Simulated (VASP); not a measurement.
OSZICAR of a VASP run on ZnS (zinc blende):

**OSZICAR**
```
       N       E                     dE             d eps       ncg     rms          rms(c)
DAV:   1     0.852137308525E+02    0.85214E+02   -0.86829E+03  1534   0.153E+03
DAV:   2    -0.138561303134E+01   -0.86599E+02   -0.82760E+02  1674   0.272E+02
DAV:   3    -0.719224351215E+01   -0.58066E+01   -0.57768E+01  1854   0.711E+01
DAV:   4    -0.726787831260E+01   -0.75635E-01   -0.75612E-01  1779   0.869E+00
DAV:   5    -0.726909347161E+01   -0.12152E-02   -0.12151E-02  1849   0.108E+00    0.634E+00
DAV:   6    -0.685426684251E+01    0.41483E+00   -0.95912E-01  2327   0.357E+01    0.495E+00
DAV:   7    -0.683982519120E+01    0.14442E-01   -0.31528E-01  1674   0.541E+00    0.254E+00
DAV:   8    -0.683933487745E+01    0.49031E-03   -0.55352E-03  1774   0.680E-01    0.720E-01
DAV:   9    -0.683966590375E+01   -0.33103E-03   -0.98806E-04  1810   0.331E-01    0.129E-01
DAV:  10    -0.683981384661E+01   -0.14794E-03   -0.18453E-04  1689   0.133E-01    0.609E-02
DAV:  11    -0.683983892070E+01   -0.25074E-04   -0.40516E-05  1717   0.865E-02    0.851E-03
DAV:  12    -0.683984039112E+01   -0.14704E-05   -0.31330E-06  1799   0.244E-02    0.677E-03
DAV:  13    -0.683984023335E+01    0.15777E-06   -0.44589E-07  1784   0.160E-02    0.488E-04
DAV:  14    -0.683984023735E+01   -0.40013E-08   -0.81190E-08  1147   0.277E-03
   1 F= -.68398402E+01 E0= -.68398402E+01  d E =-.831930E-15
```

### Question
Which electronic solver shows in the log?

### Answer
It is blocked Davidson (ALGO = Normal, or the opening steps of other solvers). The INCAR had ALGO = Normal.

### Question
Can the final energy be trusted as converged?

### Answer
Self-consistency was reached. It stopped with EDIFF = 1E-7, NELM = 100 (PBE GGA, plane waves, VASP's PBE PAW potentials (set 64)).

The compound is ZnS in the zinc blende structure. This cell was strained or had an atom moved on purpose.
